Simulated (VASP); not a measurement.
## SrBRh: a set of VASP runs

Aim: see what SrBRh gives as the level of theory, the job and the settings change. The steps: relaxation of the start cell, second relaxation, reference run, self-consistent run (revPBE + U, cell compressed) and relaxing cell and atoms (PBE + D3, through ASE), changed input. The cell is generated by rule, not measured, and may not be a known phase.

Program: VASP 6.6.1. Level of theory: PBE; plane waves and PAW (Sr_sv, B, Rh_pv), in the first sound run; inputs show where later runs differ. Results are calculated unless marked as measured.

This is a report of a sequence of runs, with most program output left out.

### 1. The structure

Before any relaxation, the start is as follows. Symmetry: P-6m2, No. 187, hexagonal system. Conventional cell: a = 3.068 Å, b = 3.068 Å, c = 6.608 Å, α = 90.00°, β = 90.00°, γ = 120.00°. Nearest to Sr lie 6 Sr at 3.07 Å and 2 B at 3.30 Å. Nearest to B lie 3 Rh at 1.77 Å and 6 B at 3.07 Å and 2 Sr at 3.30 Å. Nearest to Rh lie 3 B at 1.77 Å. Farther neighbours are not listed.

Structure file:

```xyz
3
Lattice="3.0679 0.0000 0.0000 -1.5340 2.6569 0.0000 0.0000 0.0000 6.6079" Properties=species:S:1:pos:R:3 pbc="T T T"
Sr    0.0000    0.0000    3.3040
B     0.0000    0.0000    0.0000
Rh    1.5340    0.8856    0.0000
```

### 2. Relaxation of the start cell

The start need not lie at this functional's minimum. ISIF = 3 frees volume, shape and positions, and EDIFFG sets the threshold on forces and stress at which the search stops. PBE, the usual starting point, adds the gradient of the density.

INCAR reads:

```
SYSTEM = SrBRh
PREC = Accurate
ENCUT = 420
EDIFF = 1E-06
NELM = 100
ISMEAR = -1
SIGMA = 0.05
LREAL = .FALSE.
ALGO = Normal
GGA = PE
LORBIT = 11
LWAVE = .FALSE.
LCHARG = .FALSE.
IBRION = 2
NSW = 60
ISIF = 3
EDIFFG = -0.01
```

POSCAR reads:

```
SrBRh
1.0
    3.0679433700      0.0000000000      0.0000000000
   -1.5339716900      2.6569169000      0.0000000000
    0.0000000000      0.0000000000      6.6079268000
Sr B Rh
1 1 1
Direct
    0.0000000000      0.0000000000      0.5000000000
    0.0000000000      0.0000000000      0.0000000000
    0.6666666700      0.3333333300      0.0000000000
```

KPOINTS reads:

```
Automatic mesh
0
Gamma
10 10 4
0 0 0
```

PAW data sets: Sr_sv, B and Rh_pv (PBE family, release 64).

Launch:

```
mpirun -np 1 vasp_std
```

It took 3.7 min on 1 MPI rank of Intel Xeon Platinum 8375C at 2.90GHz (Ice Lake), shared host; peak memory 0.2 GiB.

The k-mesh is coarse for a metal. After so large a change of volume the plane waves of the start cell no longer fit, so the final stress carries a basis-set error. The run keeps the 12 symmetry operations of its start, so it cannot find a distortion of lower symmetry.

Relaxation path:

```
step  energy less that of the first step (eV)  largest force (eV/Å)  pressure (GPa)  volume (Å³)
   1                                   0.0000                0.0000           34.38        53.86
   2                                  -1.4538                0.0000          -14.35        86.48
   3                                  -2.5694                0.0000           -5.72        70.19
   4                                  -2.5709                0.0000           -5.28        69.79
   5                                  -2.5705                0.0000           -4.91        69.46
   6                                  -2.9247                0.0000           -3.03        64.20
   7                                  -3.0089                0.0000           -0.85        61.39
   8                                  -3.0117                0.0000           -0.17        60.70
   9                                  -3.0118                0.0000           -0.35        60.88
  10                                  -3.0119                0.0000            0.08        60.59
  11                                  -3.0120                0.0000           -0.07        60.70
  12                                  -3.0120                0.0000            0.00        60.64
```

```
     cell as run  before  after   change
           a (Å)   3.068  3.552  +15.8 %
           b (Å)   3.068  3.552  +15.8 %
           c (Å)   6.608  5.551  -16.0 %
volume (Å³/atom)   17.95  20.21  +12.6 %
```

The relaxed structure:

```xyz
3
Lattice="3.5515 0.0000 0.0000 -1.7758 3.0757 0.0000 0.0000 0.0000 5.5509" Properties=species:S:1:pos:R:3 pbc="T T T"
Sr    0.0000    0.0000    2.7755
B     0.0000    0.0000    0.0000
Rh    1.7758    1.0252    0.0000
```

This step gave:

| Quantity | Value |
| --- | --- |
| electrons | 28 |
| bands | 18 |
| irreducible k-points | 42 |
| symmetry operations | 12 |
| free energy (TOTEN) | -15.51 eV |
| energy at zero smearing | -15.51 eV |
| Fermi energy | 5.061 eV |
| pressure | -0.003867 GPa |
| metallic | yes |
| SCF cycles over all ionic steps | 120 |

It ends with forces that vanish by symmetry and a pressure of 0.00 GPa.

### 3. Second relaxation

A relaxation keeps the plane waves of the cell it began with, so it is repeated from the new cell, on a basis made for it. The mesh changes with the cell too.

INCAR is that of step 2.

POSCAR reads:

```
SrBRh
1.0
    3.5515434552     -0.0000000009      0.0000000000
   -1.7757717342      3.0757268615      0.0000000000
    0.0000000000      0.0000000000      5.5509464864
Sr B Rh
1 1 1
Direct
    0.0000000000      0.0000000000      0.5000000000
    0.0000000000      0.0000000000      0.0000000000
    0.6666666700      0.3333333300      0.0000000000
```

KPOINTS reads:

```
Automatic mesh
0
Gamma
9 9 5
0 0 0
```

Launch:

```
mpirun -np 1 vasp_std
```

Elapsed: 57 s, on 1 MPI rank; peak memory 0.18 GiB.

Relaxation path:

```
step  energy less that of the first step (eV)  largest force (eV/Å)  pressure (GPa)  volume (Å³)
   1                                   0.0000                0.0000            0.17        60.64
   2                                  -0.0024                0.0000           -0.27        60.82
   3                                  -0.0024                0.0000           -0.25        60.83
   4                                  -0.0026                0.0000            0.07        60.56
   5                                  -0.0026                0.0000            0.01        60.62
```

```
conventional cell, symmetrised  before  after  change
                         a (Å)   3.552  3.565  +0.4 %
                         b (Å)   3.552  3.565  +0.4 %
                         c (Å)   5.551  5.506  -0.8 %
              volume (Å³/atom)   20.21  20.21  -0.0 %
```

Final coordinates:

```cif
data_structure
_symmetry_space_group_name_H-M 'P 1'
_symmetry_Int_Tables_number 1
_cell_length_a 3.5654
_cell_length_b 3.5654
_cell_length_c 5.5060
_cell_angle_alpha 90.000
_cell_angle_beta 90.000
_cell_angle_gamma 120.000
_cell_volume 60.62
loop_
_atom_site_label
_atom_site_type_symbol
_atom_site_fract_x
_atom_site_fract_y
_atom_site_fract_z
_atom_site_occupancy
Sr1 Sr 0.00000 0.00000 0.50000 1
B2 B 0.00000 0.00000 0.00000 1
Rh3 Rh 0.66667 0.33333 0.00000 1
```

This step gave:

| Item | Value |
| --- | --- |
| irreducible k-points | 36 |
| free energy (TOTEN) | -15.54 eV |
| energy at zero smearing | -15.53 eV |
| Fermi energy | 4.983 eV |
| pressure | 0.009474 GPa |
| SCF cycles over all ionic steps | 40 |

It ends with forces that vanish by symmetry and a pressure of 0.01 GPa. The volume moved by only 0.03 %, so the volume is settled.

### 4. Reference run

A single point writes out density, ELF and potential.

INCAR, as its differences from that of step 3:

```diff
@@ -12,6 +12,5 @@
 LWAVE = .FALSE.
-LCHARG = .FALSE.
-IBRION = 2
-NSW = 60
-ISIF = 3
-EDIFFG = -0.01
+LCHARG = .TRUE.
+ISIF = 2
+LELF = .TRUE.
+LVHAR = .TRUE.
```

POSCAR reads:

```
SrBRh
1.0
    3.5654050801     -0.0000000009      0.0000000000
   -1.7827025467      3.0877313809      0.0000000000
    0.0000000000      0.0000000000      5.5059563869
Sr B Rh
1 1 1
Direct
    0.0000000000      0.0000000000      0.5000000000
    0.0000000000      0.0000000000      0.0000000000
    0.6666666700      0.3333333300      0.0000000000
```

KPOINTS is that of step 3.

Launch:

```
mpirun -np 1 vasp_std
```

Elapsed: 21 s, on 1 MPI rank; peak memory 0.18 GiB.

Numbers from this step:

```yaml
scf_cycles: 14
pressure: 0.01083 GPa
```

ELF in the ac plane at fractional y = 0.000, with atoms of Sr and B within 0.2 Å of it. It is the smooth field of the valence electrons, not physical close to the nuclei.

Ten even steps from '0' (0.04) to '9' (0.81), each cell a mean:
```
03785211236862
35875221235875
67874322235777
55554322234555
11122333322211
11001123210001
77520012100257
99962001003799
99984100016999
78996200027998
78996200027998
89995100026999
99972001003899
87630012101368
32100123210012
11112233322111
44443322234444
67764322235677
46875221235886
13785211236873
02785221236861
```
Columns run along a (3.6 Å), rows up along c (5.5 Å). Atoms in or near the plane, at fractional coordinates: Sr at (0.00, 0.50), B at (0.00, 0.00).

Electrostatic potential energy in the ac plane at fractional y = 0.000, with atoms of Sr and B within 0.2 Å of it. With pseudopotentials it is smooth inside the atoms' cores, unlike the true potential.

Values in eV, 21 rows by 14 columns, each cell a mean:
```
 -8 -22 -23  -6  -2  -2  -5  -7  -5  -2  -3 -10 -25 -19
-28 -24 -13  -3  -1  -1  -2  -2  -1   0  -1  -5 -16 -25
-12  -9  -4   0   1   1   0   0   0   1   1  -1  -4 -10
 -3  -2   0   1   2   2   2   2   2   2   2   1  -1  -2
 -2  -2  -1   1   2   2   2   2   2   2   1   0  -1  -2
 -6  -5  -3  -1   0   1   2   2   2   1   0  -2  -4  -5
-12 -11  -9  -6  -2   0   1   1   1  -1  -3  -7 -10 -12
-18 -17 -14 -10  -5  -2  -1   0  -1  -3  -6 -11 -15 -17
-24 -22 -18 -13  -8  -4  -2  -1  -2  -5 -10 -15 -19 -22
-29 -26 -22 -16 -10  -5  -3  -2  -3  -6 -12 -17 -23 -27
-29 -27 -22 -16 -10  -5  -3  -2  -3  -6 -12 -17 -23 -27
-26 -24 -20 -14  -9  -5  -2  -1  -2  -5 -11 -16 -20 -24
-19 -18 -15 -11  -6  -3  -1   0  -1  -3  -7 -12 -15 -18
-13 -12 -10  -7  -3  -1   0   1   0  -1  -4  -8 -11 -13
 -8  -7  -5  -3   0   1   2   2   1   1  -1  -3  -5  -7
 -3  -2  -1   0   1   2   2   2   2   2   1   0  -1  -2
 -2  -2   0   1   2   2   2   2   2   2   2   1   0  -2
 -7  -4  -2   0   1   1   1   1   1   1   1   0  -2  -5
-27 -22 -10  -2   0   0  -1  -2  -1   0  -1  -3 -13 -24
-15 -24 -22  -6  -2  -2  -4  -6  -4  -1  -2  -9 -24 -22
  1 -14 -26  -8  -3  -3  -7  -9  -6  -3  -3 -13 -27  -7
```
Columns run along a (3.6 Å; values clipped at the 3rd and 97th percentile), rows up along c (5.5 Å). Atoms in or near the plane, at fractional coordinates: Sr at (0.00, 0.50), B at (0.00, 0.00).

Valence density in the ac plane at fractional y = 0.000, with atoms of Sr and B within 0.2 Å of it. It is the smooth field of the valence electrons, not physical close to the nuclei.

Values in e/Å³, 21 rows by 14 columns, each cell a mean:
```
0.4 0.6 0.7 0.5 0.4 0.4 0.4 0.4 0.4 0.4 0.4 0.6 0.7 0.6
0.5 0.5 0.5 0.4 0.3 0.3 0.3 0.3 0.3 0.3 0.3 0.4 0.5 0.5
0.4 0.4 0.3 0.3 0.2 0.2 0.2 0.2 0.2 0.2 0.2 0.3 0.4 0.4
0.2 0.2 0.2 0.2 0.2 0.1 0.1 0.1 0.1 0.1 0.2 0.2 0.2 0.2
0.2 0.2 0.1 0.1 0.1 0.1 0.1 0.1 0.1 0.1 0.1 0.1 0.2 0.2
0.2 0.2 0.2 0.1 0.1 0.1 0.1 0.1 0.1 0.1 0.1 0.1 0.2 0.2
0.8 0.6 0.4 0.2 0.1 0.1 0.1 0.1 0.1 0.1 0.1 0.3 0.5 0.7
1.8 1.5 1.0 0.5 0.2 0.1 0.1 0.1 0.1 0.1 0.2 0.6 1.1 1.6
2.9 2.5 1.8 0.9 0.3 0.1 0.1 0.1 0.1 0.1 0.4 1.1 1.9 2.6
3.5 3.2 2.4 1.2 0.4 0.2 0.1 0.1 0.1 0.2 0.6 1.5 2.6 3.3
3.5 3.2 2.4 1.3 0.5 0.2 0.1 0.1 0.1 0.2 0.6 1.6 2.6 3.3
3.2 2.8 2.0 1.0 0.4 0.1 0.1 0.1 0.1 0.2 0.5 1.3 2.2 2.9
2.0 1.7 1.1 0.5 0.2 0.1 0.1 0.1 0.1 0.1 0.3 0.7 1.3 1.8
0.9 0.8 0.5 0.3 0.1 0.1 0.1 0.1 0.1 0.1 0.1 0.3 0.6 0.8
0.3 0.3 0.2 0.1 0.1 0.1 0.1 0.1 0.1 0.1 0.1 0.2 0.2 0.3
0.2 0.2 0.1 0.1 0.1 0.1 0.1 0.1 0.1 0.1 0.1 0.1 0.1 0.2
0.2 0.2 0.2 0.2 0.1 0.1 0.1 0.1 0.1 0.1 0.1 0.2 0.2 0.2
0.3 0.3 0.3 0.2 0.2 0.2 0.2 0.2 0.2 0.2 0.2 0.3 0.3 0.3
0.5 0.5 0.5 0.4 0.3 0.3 0.3 0.3 0.3 0.3 0.3 0.4 0.5 0.5
0.5 0.6 0.6 0.5 0.4 0.4 0.4 0.4 0.4 0.4 0.4 0.5 0.6 0.6
0.3 0.6 0.7 0.6 0.5 0.4 0.4 0.5 0.4 0.4 0.5 0.6 0.7 0.5
```
Columns run along a (3.6 Å), rows up along c (5.5 Å). Atoms in or near the plane, at fractional coordinates: Sr at (0.00, 0.50), B at (0.00, 0.00).

In this run the pressure is 0.01 GPa, small enough to go on.

### 5. Self-consistent run (revPBE + U, cell compressed)

This step: revPBE, DFT+U (Rh d 1 eV); plane waves and PAW (Sr_sv, B, Rh_pv); invented cell (VASP 6.6.1).

A single point gives energy, forces and stress at these settings. revPBE by itself binds more weakly than PBE and expands cells; dispersion terms fitted to it are the larger for that. A Hubbard U penalises fractional filling of the localised shell, which semilocal functionals favour.

INCAR reads:

```
SYSTEM = SrBRh
PREC = Accurate
ENCUT = 420
EDIFF = 1E-06
NELM = 100
ISMEAR = -5
SIGMA = 0.05
LREAL = .FALSE.
ALGO = Normal
GGA = RE
LDAU = .TRUE.
LDAUTYPE = 1
LDAUL = -1 -1 2
LDAUU = 0 0 1
LDAUJ = 0 0 1
LDAUPRINT = 1
LASPH = .TRUE.
LMAXMIX = 4
LORBIT = 11
LWAVE = .FALSE.
LCHARG = .FALSE.
ISIF = 2
```

POSCAR reads:

```
SrBRh
1.0
    3.5172180234     -0.0000000009      0.0000000000
   -1.7586090182      3.0460001655      0.0000000000
    0.0000000000      0.0000000000      5.4315424488
Sr B Rh
1 1 1
Direct
    0.0000000000      0.0000000000      0.5000000000
    0.0000000000      0.0000000000      0.0000000000
    0.6666666700      0.3333333300      0.0000000000
```

KPOINTS is that of step 4.

Launch:

```
mpirun -np 1 vasp_std
```

Run time: 24 s. Hardware: 1 MPI rank; peak memory 0.17 GiB.

A U on the itinerant d states of such a compound is hard to justify; it moves the bands at the Fermi level. The PAW data sets were made with PBE, which is usual practice but a small mismatch for other functionals. With tetrahedra the forces and stress of a metal are not exact derivatives of the energy.

This step gave:

* free energy (TOTEN): -14.54 eV
* Fermi energy: 5.419 eV
* pressure: 5.265 GPa

The pressure is 5.27 GPa and the largest force 0.000 eV/Å, so the cell is not at a minimum at these settings.

### 6. Relaxing cell and atoms (PBE + D3, through ASE), changed input

This step: PBE with D3; plane waves and PAW (Sr_sv, B, Rh_pv); invented cell (VASP 6.6.1).

Properties are meant for the cell that this level of theory prefers, so cell and atoms are relaxed first (ISIF = 3) until forces and stress are small; EDIFFG sets the threshold. A dispersion term adds the long-range attraction that semilocal functionals lack. D3 makes the C6 coefficients depend on coordination; zero damping switches the term off at short range. Some settings are moved from the usual, to see what they do.

run.py reads:

```python
import numpy as np
from ase.calculators.vasp import Vasp
from ase.io import read

atoms = read('SrBRh.xyz')

calc = Vasp(
    xc='pbe',
    pp='PBE',
    prec='Accurate',
    encut=420,
    ediff=1e-06,
    nelm=100,
    ismear=0,
    sigma=0.1,
    lreal=False,
    algo='Normal',
    ivdw=11,
    lorbit=11,
    lwave=False,
    lcharg=False,
    ibrion=2,
    nsw=60,
    isif=3,
    ediffg=-0.01,
    pstress=200,
    nbands=38,
    pp_version='64',
    setups={'Sr': '_sv', 'B': '', 'Rh': '_pv'},
    kpts=(9, 9, 5),
    gamma=True,
    txt='vasp.out',
)
atoms.calc = calc

print("energy (eV):", round(atoms.get_potential_energy(), 6))
print("Fermi level (eV):", round(calc.get_fermi_level(), 4))
print("forces (eV/A):")
print(np.round(atoms.get_forces(), 4))
print("stress (GPa, Voigt, tension positive):", np.round(atoms.get_stress() * 160.21766, 3))
print("cell (A, degrees):", np.round(atoms.cell.cellpar(), 4))
print("volume (A^3):", round(atoms.get_volume(), 4))
print("positions:")
print(np.round(atoms.get_scaled_positions(), 5))
```

SrBRh.xyz reads:

```xyz
3
Lattice="3.5654050801 -0.0000000009 0.0000000000 -1.7827025467 3.0877313809 0.0000000000 0.0000000000 0.0000000000 5.5059563869" Properties=species:S:1:pos:R:3 pbc="T T T"
Sr     0.0000000000      0.0000000000      2.7529781934
B      0.0000000000      0.0000000000      0.0000000000
Rh     1.7827025557      1.0292437827      0.0000000000
```

Launch:

```
export ASE_VASP_COMMAND="mpirun -np 1 vasp_std"
python run.py
```

Elapsed: 4.8 min, on 1 MPI rank; peak memory 0.21 GiB.

PSTRESS = 200 sets a target pressure of 20 GPa, a physical condition rather than a numerical setting. Under PSTRESS the energies of the steps are enthalpies, with the pressure-volume term. Dispersion corrections of this kind ignore metallic screening and tend to overbind metals.

Relaxation path:

```
step  energy less that of the first step (eV)  largest force (eV/Å)  pressure (GPa)  volume (Å³)
   1                                   0.0000                0.0000           -1.68        60.62
   2                                   0.6419                0.0000           73.88        39.65
   3                                  -0.8228                0.0000           18.37        50.52
   4                                  -0.8253                0.0000           19.63        50.10
   5                                  -0.8253                0.0000           20.23        49.91
   6                                  -0.8390                0.0000           20.45        49.65
   7                                  -0.8396                0.0000           20.42        49.69
   8                                  -0.8396                0.0000           20.42        49.70
   9                                  -0.8396                0.0000           19.57        49.97
  10                                  -0.8398                0.0000           20.01        49.83
```

```
conventional cell, symmetrised  before  after   change
                         a (Å)   3.565  3.361   -5.7 %
                         b (Å)   3.565  3.361   -5.7 %
                         c (Å)   5.506  5.093   -7.5 %
              volume (Å³/atom)   20.21  16.61  -17.8 %
```

Final coordinates:

```xyz
3
Lattice="3.3611 0.0000 0.0000 -1.6806 2.9108 0.0000 0.0000 0.0000 5.0931" Properties=species:S:1:pos:R:3 pbc="T T T"
Sr    0.0000    0.0000    2.5465
B     0.0000    0.0000    0.0000
Rh    1.6806    0.9703    0.0000
```

Numbers from this step:

```yaml
bands: 38
free_energy_toten: -15.98 eV
energy_at_zero_smearing: -15.98 eV
enthalpy: -9.760 eV
fermi_energy: 6.705 eV
pressure: 20.01 GPa
scf_cycles_over_all_ionic_steps: 93
```

It ends with forces that vanish by symmetry and a pressure of 20.01 GPa.

### 7. Outcome

```json
{"relaxed volume (PBE, 9×9×5 mesh)": "20.21 Å³/atom", "relaxed conventional cell a, b, c (PBE, 9×9×5 mesh)": "3.565, 3.565, 5.506 Å; angles 90.0, 90.0, 120.0°", "space group after relaxing, within 0.02 Å (held by the run) (PBE, 9×9×5 mesh)": "P-6m2 (No. 187)", "pressure (PBE, 9×9×5 mesh)": "0.0108 GPa", "pressure (revPBE + U, 9×9×5 mesh, cell compressed)": "5.27 GPa (xx, yy, zz: 5.90, 5.90, 4.00)"}
```

In words: Total energies from different functionals or data sets have different zeros and can't be compared. Relaxation of the start cell: The cell grew by 12.6 % in volume. Second relaxation: The cell shrank by 0.0 % in volume. Relaxing cell and atoms (PBE + D3, through ASE), changed input: The cell shrank by 17.8 % in volume. Spin-orbit coupling is left out; it would split some degenerate bands. The k-sampling is coarse for a metal, so the Fermi level, pressures and the shape of the cell carry errors. In such a metal, moments, volume and the states at the Fermi level hinge on the chosen U. No search among competing phases was made. All values are for a static lattice at zero temperature.

[Lines on the potential files, build, host, timing and source positions are cut from VASP's logs without a mark.]

[Logs are printed without paths, hosts, clocks, repeated set-up lines and the standing remarks that a program may print on its own settings, such as how far it seeks lower states.]

[Hosts, paths, dates, database ids (printed as entryN), source tags and the programs' standing remarks are cut or masked in the printed files.]

[A measured line is paired with the nearest computed mode of its activity, which favours agreement.]

[In band tables of VASP the shares of atoms and orbitals are scaled to a sum of 1 inside the atoms' spheres.]
